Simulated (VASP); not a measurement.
Wanted: the native input for a VASP 6.6.1 run.

```yaml
Task: relaxation of the atoms
Functional: PBE
Dispersion: D3(BJ)
Potentials_or_basis: VASP PAW PBE potentials, release 64 (Ge_d, Sn_d, H)
Cutoff: 520 eV
k_mesh: 9 × 9 × 1
Occupations: gaussian, width 0.02 eV
Spin: no spin polarisation
Dipole_correction: yes
Further_INCAR_settings: ALGO = Fast; EDIFF = 1e-07; IBRION = 2; EDIFFG = -0.01; NSW = 60
```

The structure of SnGeH2 lies in POSCAR:

```
SnGeH2
1.0
    4.5401365050      0.0000000000      0.0000000000
   -2.2700682525      3.9318735499      0.0000000000
    0.0000000000      0.0000000000     32.0000000000
Ge Sn H
1 1 2
Direct
    0.3333333333      0.6666666667      0.5122234139
    0.6666666667      0.3333333333      0.4876396366
    0.3333333333      0.6666666667      0.5607365158
    0.6666666667      0.3333333333      0.4334629338
```

The cell was built by a generator and needn't be a form met in nature.

The cell isn't the ideal one: biaxial strain +0.040, atoms relaxed.

These files were run (other wordings do the same):

INCAR

```
  PREC = Accurate
  ENCUT = 520
  EDIFF = 1E-7
  ISMEAR = 0
  SIGMA = 0.02
  LREAL = F
  LASPH = T
  NELM = 100
  ALGO = Fast
  ISIF = 2
  LWAVE = F
  LCHARG = F
  LDIPOL = T
  IDIPOL = 3
  DIPOL = 0.5 0.5 0.499
  GGA = PE
  IVDW = 12
  IBRION = 2
  NSW = 60
  EDIFFG = -0.01
```

KPOINTS

```
regular mesh
0
Gamma
  9 9 1
```

Potentials or basis: VASP PAW PBE potentials, release 64 (Ge_d, Sn_d, H).

Launch:

```bash
$ cat potpaw_PBE.64/Ge_d/POTCAR potpaw_PBE.64/Sn_d/POTCAR potpaw_PBE.64/H/POTCAR > POTCAR
$ mpirun -np 1 vasp_std > vasp.out
```

It gave:

| Quantity | Value |
| --- | --- |
| Energy gained by relaxing | 2.8 meV/atom |
| Ionic steps | 8 |
| Band gap on the k mesh | 0.22 eV, direct |
| Dispersion energy per atom | -0.078 eV |

Caveat: spin-orbit coupling is left out, which moves the levels of the heavy elements.

Wall time 10 min on 1 thread of Intel(R) Xeon(R) 6975P-C (Granite Rapids), with other jobs on the host, peak memory 0.82 GiB.
